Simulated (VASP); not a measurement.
Input for VASP

KPOINTS:
```
kpoints
0
G
 10 10 10
```

POSCAR:
```
LiH
1
    0.0000000000     1.9991872349     1.9691994264
    1.9691994264     0.0000000000     1.9691994264
    1.9691994264     1.9991872349     0.0000000000
Li H
1 1
Direct
  0.0000000000   0.0000000000   0.0000000000
  0.5000000000   0.5000000000   0.5000000000
```

**INCAR**
```
SYSTEM = LiH
PREC = Accurate
ENCUT = 600
EDIFF = 1E-7
NELM = 100
ALGO = Normal
LREAL = .FALSE.
LASPH = .TRUE.
ISMEAR = 0
SIGMA = 0.05
GGA = PE
LWAVE = .FALSE.
LCHARG = .FALSE.
ISIF = 2
```

POTCAR, in this order: Li_sv H (PBE.64 set). Program: vasp_std.

### Question
Translate this PBE calculation to the unnamed code.

### Answer
One equivalent input (not run):
Unnamed-code input:
```yaml
crystal:
  lattice:
    - [0.0000000, 1.9991872, 1.9691994]
    - [1.9691994, 0.0000000, 1.9691994]
    - [1.9691994, 1.9991872, 0.0000000]
  atoms:
    - { symbol: Li, position: [0.0000000, 0.0000000, 0.0000000] }
    - { symbol: H, position: [0.5000000, 0.5000000, 0.5000000] }
kpoints:
  mp_grid: { grid: [10, 10, 10] }
hamiltonian:
  xc: pbe
  pseudopotentials: { kind: paw }
scf:
  occupations: { method: gaussian, width: 0.05 }
  max_iter: 100
output: { forces: true, stress: true, eigenvalues: true }
```
What does not carry over: each code has its own PAW files, so the cut-off isn't converted (ENCUT is set for VASP's; basis.ecutwfc is left out, and the unnamed code then takes the one that its files recommend); the unnamed code stops its SCF on the density residual and VASP on the energy change (EDIFF).

The compound is LiH in the rock salt structure. This cell was strained or had an atom moved on purpose.
